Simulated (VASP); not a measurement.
Data:

```
CELL_PARAMETERS angstrom
      4.18268     0.00000     0.00000
      0.00000     4.18268     0.00000
      0.00000     0.00000     4.18268
ATOMIC_POSITIONS crystal
  K  0.50000 0.50000 0.50000
  Mn 0.00000 0.00000 0.00000
  F  0.50000 0.00000 0.00000
  F  0.00000 0.50000 0.00000
  F  0.00000 0.00000 0.50000
```

All values below come from r2SCAN meta-GGA, VASP's PBE PAW potentials (set 64) (plane waves; VASP). Run with 520 eV cut-off, 6×6×6 Γ-centred mesh, tetrahedra with Blöchl corrections, potentials K_sv Mn_pv F.

The cores are frozen, which limits the accuracy of field gradients. The run has a spin-polarised, high-spin start (4.6 μB on Mn), and with one Mn per cell the order is ferromagnetic; real KMnF3 orders antiferromagnetically at low temperature. Other spin orders were not tried in this run.

Q: Give the principal components of the electric field gradient (V/Å²) and the asymmetry η at each nucleus.

A: 
```json
[
 {"atom": "K1", "Vxx": "0.0", "Vyy": "0.0", "Vzz": "0.0", "η": "-"},
 {"atom": "Mn2", "Vxx": "0.0", "Vyy": "0.0", "Vzz": "0.0", "η": "-"},
 {"atom": "F3", "Vxx": "-27.6", "Vyy": "-27.6", "Vzz": "55.1", "η": "0.00"},
 {"atom": "F4", "Vxx": "-27.6", "Vyy": "-27.6", "Vzz": "55.1", "η": "0.00"},
 {"atom": "F5", "Vxx": "-27.6", "Vyy": "-27.6", "Vzz": "55.1", "η": "0.00"}
]
```

The structure comes from a computed database's KMnF3 entry (Pm-3m); how it stands against other phases isn't given here. The cell was not relaxed at this level.
